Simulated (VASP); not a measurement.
# NaScTeO (R3m) in VASP: single point with r2SCAN

Aim: the single point of NaScTeO with r2SCAN.

All numbers are computed with VASP 6.6.1; they aren't measurements. Logs are shortened: lines on timing, memory, paths and dates and some standing lists are left out, and cuts for length are marked.

## Step 1: The cell of the first run

It takes space group R3m (No. 160, trigonal). Conventional cell: a = 3.625 Å, b = 3.625 Å, c = 20.076 Å, α = 90.00°, β = 90.00°, γ = 120.00°. Na (site symmetry 3m) has 3 O at 2.65 Å and 3 Te at 3.07 Å and 3 Sc at 3.28 Å within 3.5 Å. Within 3.0 Å of Sc (site symmetry 3m) lie 3 O at 2.28 Å and 3 Te at 2.84 Å. Te (site symmetry 3m) has 3 Sc at 2.84 Å and 3 Na at 3.07 Å and 3 O at 3.51 Å and 6 Te at 3.62 Å within 3.7 Å. Within 3.0 Å of O (site symmetry 3m) lie 3 Sc at 2.28 Å and 3 Na at 2.65 Å.

## Step 2: Single point, r2SCAN

POSCAR

```
NaScTeO
1.0
    3.6248900770      0.0000000000      0.0000000000
    1.8124450390      3.1392468930      0.0000000000
    1.8124450390     -1.0464156310      6.6920556400
Na Sc Te O
1 1 1 1
Direct
    0.0358608230      0.4820695885      0.4462087655
    0.9542746412      0.0228626794      0.0685880382
    0.4787619136      0.2606190432      0.7818571296
    0.5311026222      0.7344486889      0.2033460667
```

INCAR.step1

```
SYSTEM = NaScTeO
ALGO = Normal
EDIFF = 1E-4
ENCUT = 520
GGA = PE
ISMEAR = 0
LASPH = .TRUE.
LCHARG = .FALSE.
LREAL = .FALSE.
LWAVE = .TRUE.
NBANDS = 23
NELM = 60
PREC = Accurate
SIGMA = 0.01
```

INCAR.step2

```
SYSTEM = NaScTeO
ALGO = Normal
EDIFF = 1E-6
ENCUT = 520
ISIF = 2
ISMEAR = 0
ISTART = 1
LASPH = .TRUE.
LCHARG = .FALSE.
LMIXTAU = .TRUE.
LREAL = .FALSE.
LWAVE = .FALSE.
METAGGA = R2SCAN
NBANDS = 23
NELM = 60
PREC = Accurate
SIGMA = 0.01
```

KPOINTS

```
k-points
0
G
  8 8 8
  0 0 0
```

Potentials or basis: VASP PAW PBE potentials, release 64 (Na_pv, Sc_sv, Te, O).

The run is started by

```sh
> cat potpaw_PBE.64/Na_pv/POTCAR potpaw_PBE.64/Sc_sv/POTCAR potpaw_PBE.64/Te/POTCAR potpaw_PBE.64/O/POTCAR > POTCAR
> cp INCAR.step1 INCAR
> mpirun -np 1 vasp_std > vasp.out
> cp INCAR.step2 INCAR
> mpirun -np 1 vasp_std > vasp.out
```

OUTCAR:

```text
SYSTEM = NaScTeO
   EDIFF = 1E-6
   ENCUT = 520
   ISIF = 2
   ISMEAR = 0
   ISTART = 1
   LASPH = .TRUE.
   LREAL = .FALSE.
   METAGGA = R2SCAN
   NELM = 60
   PREC = Accurate

 ion  position               nearest neighbor table
   1  0.036  0.482  0.446-   3 3.07   3 3.07   3 3.07
   2  0.954  0.023  0.069-   4 2.28   4 2.28   4 2.28   3 2.84   3 2.84   3 2.84
   3  0.479  0.261  0.782-   2 2.84   2 2.84   2 2.84   1 3.07   1 3.07   1 3.07
   4  0.531  0.734  0.203-   2 2.28   2 2.28   2 2.28

  LATTYP: Found a trigonal (rhomboedric) cell.
 ALAT       =     7.0116725095
 COS(alpha) =     0.8663661625

  Lattice vectors:

 A1 = (   0.0000000010,   2.0928312620,   6.6920556400)
 A2 = (  -1.8124450380,  -1.0464156310,   6.6920556400)
 A3 = (   1.8124450390,  -1.0464156310,   6.6920556400)

Analysis of symmetry for initial positions (statically):
=====================================================================
 Subroutine PRICEL returns:
 Original cell was already a primitive cell.

 Routine SETGRP: Setting up the symmetry group for a
 trigonal (rhombohedral) supercell.

 Subroutine GETGRP returns: Found  6 space group operations
 (whereof  6 operations were pure point group operations)
 out of a pool of 12 trial point group operations.

The static configuration has the point symmetry C_3v.

Analysis of symmetry for dynamics (positions and initial velocities):
=====================================================================
 Subroutine PRICEL returns:
 Original cell was already a primitive cell.

 Routine SETGRP: Setting up the symmetry group for a
 trigonal (rhombohedral) supercell.

 Subroutine GETGRP returns: Found  6 space group operations
 (whereof  6 operations were pure point group operations)
 out of a pool of 12 trial point group operations.

The dynamic configuration has the point symmetry C_3v.

 Subroutine INISYM returns: Found  6 space group operations
 (whereof  6 operations are pure point group operations),
 and found     1 'primitive' translations

----------------------------------------------------------------------------------------

                                     Primitive cell

  volume of cell :      76.1517

  direct lattice vectors                    reciprocal lattice vectors
     3.624890077  0.000000000  0.000000000     0.275870434 -0.159273870 -0.099620610
     1.812445039  3.139246893  0.000000000     0.000000000  0.318547739  0.049810305
     1.812445039 -1.046415631  6.692055640     0.000000000  0.000000000  0.149430915

  length of vectors
     3.624890077  3.624890078  7.011672510     0.333761783  0.322418561  0.149430915

  position of ions in fractional coordinates (direct lattice)
     0.035860823  0.482069589  0.446208766
     0.954274641  0.022862679  0.068588038
     0.478761914  0.260619043  0.781857130
     0.531102622  0.734448689  0.203346067

  ion indices of the primitive-cell ions
   primitive index   ion index
                 1           1
                 2           2
                 3           3
                 4           4

----------------------------------------------------------------------------------------

 KPOINTS: k-points

Automatic generation of k-mesh.
 Grid dimensions read from file:
 generate k-points for:    8    8    8

 Generating k-lattice:

  Cartesian coordinates                     Fractional coordinates (reciprocal lattice)
     0.034483804 -0.019909234 -0.012452576     0.125000000 -0.000000000  0.000000000
     0.000000000  0.039818467  0.006226288     0.000000000  0.125000000  0.000000000
     0.000000000  0.000000000  0.018678864     0.000000000  0.000000000  0.125000000

  Length of vectors
     0.041720223  0.040302320  0.018678864

  Shift w.r.t. Gamma in fractional coordinates (k-lattice)
     0.000000000  0.000000000  0.000000000

 Subroutine IBZKPT returns following result:
 ===========================================

 Found     65 irreducible k-points:

 Following reciprocal coordinates:
            Coordinates               Weight
  0.000000  0.000000  0.000000      1.000000
  0.125000  0.000000  0.000000      6.000000
  0.250000  0.000000  0.000000      6.000000
  0.375000 -0.000000  0.000000      6.000000
  0.500000  0.000000  0.000000      3.000000
  0.000000  0.125000  0.000000      6.000000
[... 16 lines left out ...]
  0.250000  0.000000  0.125000      6.000000
  0.375000 -0.000000  0.125000      6.000000
 [... further k-points ...]
   k-points           NKPTS =     65   k-points in BZ     NKDIM =     65   number of bands    NBANDS=     23
   number of dos      NEDOS =    301   number of ions     NIONS =      4
   total plane-waves  NPLWV =  42336
   dimension x,y,z NGX =    28 NGY =   28 NGZ =   54
   dimension x,y,z NGXF=    56 NGYF=   56 NGZF=  108
   ions per type =               1   1   1   1
   NGX,Y,Z   is equivalent  to a cutoff of  12.84, 12.84, 12.80 a.u.
   NGXF,Y,Z  is equivalent  to a cutoff of  25.68, 25.68, 25.61 a.u.
 SYSTEM =  NaScTeO
   PREC   = accura    normal or accurate (medium, high low for compatibility)
   ISTART =      1    job   : 0-new  1-cont  2-samecut
   ICHARG =      0    charge: 1-file 2-atom 10-const
   ISPIN  =      1    spin polarized calculation?
   LNONCOLLINEAR =      F non collinear calculations
   LSORBIT =      F    spin-orbit coupling
   LASPH  =      T    aspherical Exc in radial PAW
   ENCUT  =  520.0 eV  38.22 Ry    6.18 a.u.   6.74  6.74 13.04*2*pi/ulx,y,z
   NELM   =     60;   NELMIN=  2; NELMDL=  0     # of ELM steps
   EDIFF  = 0.1E-05   stopping-criterion for ELM
   LREAL  =      F    real-space projection
   EDIFFG = 0.1E-04   stopping-criterion for IOM
   NSW    =      0    number of steps for IOM
   IBRION =     -1    ionic relax: 0-MD 1-quasi-New 2-CG
   NFREE  =      0    steps in history (QN), initial steepest desc. (CG)
   ISIF   =      2    stress and relaxation
   ISYM   =      2    0-nonsym 1-usesym 2-fastsym
   POTIM  = 0.5000    time-step for ionic-motion
   TEBEG  =    0.0;   TEEND  =   0.0 temperature during run
   PSTRESS=    0.0 pullay stress
   NELECT =      30.0000    total number of electrons
   NUPDOWN=      -1.0000    fix difference up-down
   EMIN   =  10.00;   EMAX   =-10.00  energy-range for DOS
   EFERMI =   0.00;   METHOD = LEGACY
   ISMEAR =     0;   SIGMA  =   0.01  broadening in eV -4-tet -1-fermi 0-gaus
   EFERMI_NEDOS =   21; number of points for ismear=-14 and -15
   IALGO  =     38    algorithm
   IMIX   =      4    mixing-type and parameters
     AMIX     =   0.40;   BMIX     =  1.00
     AMIX_MAG =   1.60;   BMIX_MAG =  1.00
  volume/ion in A,a.u.               =      19.04       128.47
  Fermi-wavevector in a.u.,A,eV,Ry     =   1.200113  2.267884 19.596064  1.440270
  Thomas-Fermi vector in A             =   2.335957
   LORBIT       =      0    0 simple, 1 ext, 2 COOP (PROOUT), +10 PAW based schemes
   METAGGA = R2SCAN    functional components
   LHFCALC =     F    Hartree Fock is set to
   AEXX    =    0.0000 exact exchange contribution
   IVDW    =     0    specifies the selected vdW correction
   LEPSILON=     F    determine dielectric tensor
   LRPA    =     F    only Hartree local field effects (RPA)
 non-spin polarized calculation
 Gauss-broadening in eV      SIGMA  =   0.01
  energy-cutoff  :      520.00
  volume of cell :       76.15
 maximum number of plane-waves:      2077
   NGX = 13   NGY = 13   NGZ = 27

 number of electron      29.9999995 magnetization

 Free energy of the ion-electron system (eV)
  ---------------------------------------------------
  ext. energy  EPLUGINS =         0.00000000
  ---------------------------------------------------
  free energy    TOTEN  =       -53.92295129 eV

  energy without entropy =      -53.92295129  energy(sigma->0) =      -53.92295129

 E-fermi :   6.1517     XC(G=0): -10.2031

 val. band max:        6.0309034313   @ k =   0.0000   0.0000   0.0000
 cond. band min:       6.2514623645   @ k =   0.0000   0.0000   0.0000
 fundamental gap:      0.2205589332
 Fermi energy:         6.1516577917

 k-point     1 :       0.0000    0.0000    0.0000
  band No.  band energies     occupation
      1     -46.9368      2.00000
      2     -24.6586      2.00000
      3     -24.5230      2.00000
      4     -24.5230      2.00000
      5     -20.4514      2.00000
      6     -20.4250      2.00000
[... 15 lines left out ...]
     22      12.4036      0.00000
     23      13.1467      0.00000

 k-point     2 :       0.1250    0.0000    0.0000
  band No.  band energies     occupation
      1     -46.9349      2.00000
      2     -24.6536      2.00000
      3     -24.5477      2.00000
      4     -24.5277      2.00000
      5     -20.4498      2.00000
      6     -20.4309      2.00000
[... 15 lines left out ...]
     22      12.5478      0.00000
     23      13.4883      0.00000

 k-point     3 :       0.2500    0.0000    0.0000
  band No.  band energies     occupation
      1     -46.9305      2.00000
      2     -24.6437      2.00000
      3     -24.6042      2.00000
      4     -24.5389      2.00000
      5     -20.4470      2.00000
      6     -20.4443      2.00000
[... 15 lines left out ...]
     22      11.8964      0.00000
     23      12.3351      0.00000
[... 495 lines left out ...]
 k-point    23 :       0.2500    0.0000    0.1250
  band No.  band energies     occupation
      1     -46.9305      2.00000
      2     -24.6437      2.00000
      3     -24.6042      2.00000
      4     -24.5389      2.00000
      5     -20.4469      2.00000
      6     -20.4443      2.00000
[... 15 lines left out ...]
     22      11.9222      0.00000
     23      12.5298      0.00000

 k-point    24 :       0.3750   -0.0000    0.1250
  band No.  band energies     occupation
      1     -46.9261      2.00000
      2     -24.6711      2.00000
      3     -24.6224      2.00000
      4     -24.5500      2.00000
      5     -20.4596      2.00000
      6     -20.4420      2.00000
[... 15 lines left out ...]
     22      10.5750      0.00000
     23      11.4800      0.00000

 [... further k-points ...]

------------------------ aborting loop because EDIFF is reached ----------------------------------------

  FORCE on cell =-STRESS in cart. coord.  units (eV):
  Direction    XX          YY          ZZ          XY          YZ          ZX
  --------------------------------------------------------------------------------------
  -------------------------------------------------------------------------------------
  Total        0.1625875      0.1625875      0.0659369      0.0000000      0.0000000      0.0000000
  in kB        3.4207234      3.4207234      1.3872648      0.0000000      0.0000000      0.0000000
  external PRESSURE =       2.7429039 kB  Pullay stress =       0.0000000 kB

 VOLUME and BASIS-vectors are now :
 -----------------------------------------------------------------------------
  energy-cutoff  :      520.00
  volume of cell :       76.15
      direct lattice vectors                 reciprocal lattice vectors
     3.624890077  0.000000000  0.000000000     0.275870434 -0.159273870 -0.099620610
     1.812445039  3.139246893  0.000000000     0.000000000  0.318547739  0.049810305
     1.812445039 -1.046415631  6.692055640     0.000000000  0.000000000  0.149430915

 POSITION                                       TOTAL-FORCE (eV/Angst)
 -----------------------------------------------------------------------------------
      1.81245      1.04642      2.98605        -0.000000     -0.000000     -0.007773
      3.62489      0.00000      0.45899        -0.000000     -0.000000     -0.016392
      3.62489      0.00000      5.23223        -0.000000     -0.000000     -0.046670
      3.62489      2.09283      1.36080         0.000000      0.000000      0.070834
 -----------------------------------------------------------------------------------
    total drift:                               -0.000293      0.000186     -0.003078

  FREE ENERGIE OF THE ION-ELECTRON SYSTEM (eV)
  ---------------------------------------------------
  free  energy   TOTEN  =       -53.9229512936 eV

  energy  without entropy=      -53.9229512936  energy(sigma->0) =      -53.92295129
```

Wall time 3.1 min (1 thread of Intel Xeon 6975P-C (Granite Rapids), shared host); peak memory 0.3 GiB.

What came out:

```yaml
Free_energy: -53.9230 eV
Pressure: 0.3 GPa
Largest_force: 0.071 eV/Å
Band_gap_on_the_k_mesh: 0.22 eV, direct
```

Forces on the atoms (eV/Å):
```
Na   0.000  0.000 -0.008
Sc   0.000  0.000 -0.016
Te   0.000  0.000 -0.047
O    0.000  0.000  0.071
```

Caveat: the PAW data sets were made with another functional, which shifts forces and pressure a little; spin-orbit coupling is left out, which moves the levels of the heavy elements. A k mesh can miss the band edges.
